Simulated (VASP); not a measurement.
These are PBE GGA, VASP's PBE PAW potentials (set 64) (plane waves; VASP) values and carry that method's errors.

VASP ran on this input.

File KPOINTS:
```
k-points along high-symmetry lines
15
Line-mode
Reciprocal
  0.000000   0.000000   0.000000 ! GAMMA
  0.000000   0.500000   0.000000 ! X

  0.000000   0.500000   0.000000 ! X
  0.500000   0.500000   0.000000 ! M

  0.500000   0.500000   0.000000 ! M
  0.000000   0.000000   0.000000 ! GAMMA

  0.000000   0.000000   0.000000 ! GAMMA
  0.500000   0.500000   0.500000 ! R

  0.500000   0.500000   0.500000 ! R
  0.000000   0.500000   0.000000 ! X

  0.500000   0.500000   0.500000 ! R
  0.500000   0.500000   0.000000 ! M
```

### POSCAR
```
PtTe
1
    3.4392610137     0.0000000000     0.0000000000
    0.0000000000     3.4392610137     0.0000000000
    0.0000000000     0.0000000000     3.4392610137
Pt Te
1 1
Direct
  0.0000000000   0.0000000000   0.0000000000
  0.5000000000   0.5000000000   0.5000000000
```

**INCAR**
```
LCHARG  =  .False.
LMAXMIX  =  6
SIGMA  =  0.05   ! width (eV)
NELM  =  100   ! most electronic steps
ENCUT  =  400   ! plane-wave cut-off (eV)
LASPH  =  .True.   ! aspherical one-centre terms
GGA  =  PE
LORBIT  =  11   ! lm-projected
ICHARG  =  11
PREC  =  Accurate
ISMEAR  =  0   ! Gaussian
SYSTEM  =  PtTe
LREAL  =  .False.   ! projection in real space or not
EDIFF  =  1E-7   ! SCF stop (eV)
LWAVE  =  .False.
ALGO  =  Normal
```

POTCAR, in this order: Pt Te (PBE.64 set). Program: vasp_std. Read from the step before: CHGCAR.

Output of the run:

### OUTCAR
```
 ion  position               nearest neighbor table
   1  0.000  0.000  0.000-   2 2.98   2 2.98   2 2.98   2 2.98   2 2.98   2 2.98   2 2.98   2 2.98
  LATTYP: Found a simple cubic cell.
 ALAT       =     3.4392610137
 Subroutine PRICEL returns:
 Original cell was already a primitive cell.
 Subroutine GETGRP returns: Found 48 space group operations
The static configuration has the point symmetry O_h .
The dynamic configuration has the point symmetry O_h .
 Subroutine INISYM returns: Found 48 space group operations
   k-points           NKPTS =     90   k-points in BZ     NKDIM =     90   number of bands    NBANDS=     12
   number of dos      NEDOS =    301   number of ions     NIONS =      2
   total plane-waves  NPLWV =  13824
   dimension x,y,z NGX =    24 NGY =   24 NGZ =   24
   dimension x,y,z NGXF=    48 NGYF=   48 NGZF=   48
   ions per type =               1   1
   PREC   = accura    normal or accurate (medium, high low for compatibility)
   ISTART =      0    job   : 0-new  1-cont  2-samecut
   ICHARG =     11    charge: 1-file 2-atom 10-const
   ISPIN  =      1    spin polarized calculation?
   LNONCOLLINEAR =      F non collinear calculations
   LSORBIT =      F    spin-orbit coupling
   INIWAV =      1    electr: 0-lowe 1-rand  2-diag
   ENCUT  =  400.0 eV  29.40 Ry    5.42 a.u.   5.61  5.61  5.61*2*pi/ulx,y,z
   NELM   =    100;   NELMIN=  2; NELMDL= -5     # of ELM steps
   EDIFF  = 0.1E-06   stopping-criterion for ELM
   LREAL  =      F    real-space projection
   NLSPLINE    = F    spline interpolate recip. space projectors
   LMAXMIX     =    6 max onsite mixed and CHGCAR
   VOSKOWN=      0    Vosko Wilk Nusair interpolation
   EDIFFG = 0.1E-05   stopping-criterion for IOM
   NSW    =      0    number of steps for IOM
   NBLOCK =      1;   KBLOCK =      1    inner block; outer block
   IBRION =     -1    ionic relax: 0-MD 1-quasi-New 2-CG
   NFREE  =      0    steps in history (QN), initial steepest desc. (CG)
   ISIF   =      2    stress and relaxation
   ISYM   =      2    0-nonsym 1-usesym 2-fastsym
   TEIN   =    0.0    initial temperature
   TEBEG  =    0.0;   TEEND  =   0.0 temperature during run
   SMASS  =  -3.00    Nose mass-parameter (am)
...
```

### OSZICAR
```
       N       E                     dE             d eps       ncg     rms          rms(c)
DAV:   1     0.586872499273E+02    0.58687E+02   -0.61352E+03  2328   0.924E+02
DAV:   2    -0.548252405946E+01   -0.64170E+02   -0.58187E+02  2476   0.185E+02
DAV:   3    -0.743903054809E+01   -0.19565E+01   -0.19151E+01  2644   0.322E+01
DAV:   4    -0.745857938069E+01   -0.19549E-01   -0.19510E-01  2444   0.361E+00
DAV:   5    -0.745886385019E+01   -0.28447E-03   -0.28447E-03  2480   0.421E-01
DAV:   6    -0.745886993706E+01   -0.60869E-05   -0.60879E-05  2540   0.570E-02
DAV:   7    -0.745887006360E+01   -0.12654E-06   -0.12497E-06  2532   0.793E-03
DAV:   8    -0.745887006575E+01   -0.21566E-08   -0.29259E-08  1660   0.116E-03
   1 F= -.74588701E+01 E0= -.74579863E+01  d E =-.176746E-02
```

### OUTCAR
```
 val. band max:       10.3950070228   @ k =   0.3214   0.3214   0.3214

 cond. band min:      10.5045410724   @ k =   0.5000   0.5000   0.3571



 k-point     1 :       0.0000    0.0000    0.0000
  band No.  band energies     occupation
      1      -4.0342      2.00000
      2       6.2149      2.00000
      3       6.2149      2.00000
      4       7.9995      2.00000
      5       7.9995      2.00000
      6       7.9995      2.00000
      7       9.1613      2.00000
      8       9.1613      2.00000
      9       9.1613      2.00000
     10      10.9523      0.00000
     11      17.2801      0.00000
     12      17.2801      0.00000

 k-point     2 :       0.0000    0.0357    0.0000
  band No.  band energies     occupation
      1      -4.0196      2.00000
      2       6.1991      2.00000
      3       6.2189      2.00000
      4       7.9380      2.00000
      5       7.9380      2.00000
      6       8.0002      2.00000
      7       8.9849      2.00000
      8       9.2385      2.00000
      9       9.2385      2.00000
     10      11.1350      0.00000
     11      17.2580      0.00000
     12      17.3380      0.00000

 k-point     3 :       0.0000    0.0714    0.0000
  band No.  band energies     occupation
      1      -3.9759      2.00000
      2       6.1401      2.00000
      3       6.2306      2.00000
      4       7.7882      2.00000
      5       7.7882      2.00000
      6       8.0024      2.00000
      7       8.6130      2.00000
      8       9.4351      2.00000
      9       9.4351      2.00000
     10      11.5353      0.00000
     11      17.1934      0.00000
     12      17.5129      0.00000

 k-point     4 :       0.0000    0.1071    0.0000
  band No.  band energies     occupation
      1      -3.9036      2.00000
      2       6.0039      2.00000
      3       6.2497      2.00000
      4       7.6018      2.00000
      5       7.6018      2.00000
      6       8.0058      2.00000
      7       8.2449      2.00000
...
```

PtTe is a metal in this structure: bands 8 and 9 are filled at Γ and empty further along the line to X. The "val. band max" and "cond. band min" in the log are only the nearest filled and empty levels among the sampled k-points, not the edges of a gap.

The density is held fixed in this step, so its total energy and stress have no physical meaning. Unless said otherwise, spin-orbit coupling is left out, though it shifts the bands of the heavy elements here.

The structure was generated: PtTe was put into the CsCl type type (Pm-3m), which need not be its known phase. It was relaxed first, which changed the volume by -10 %.
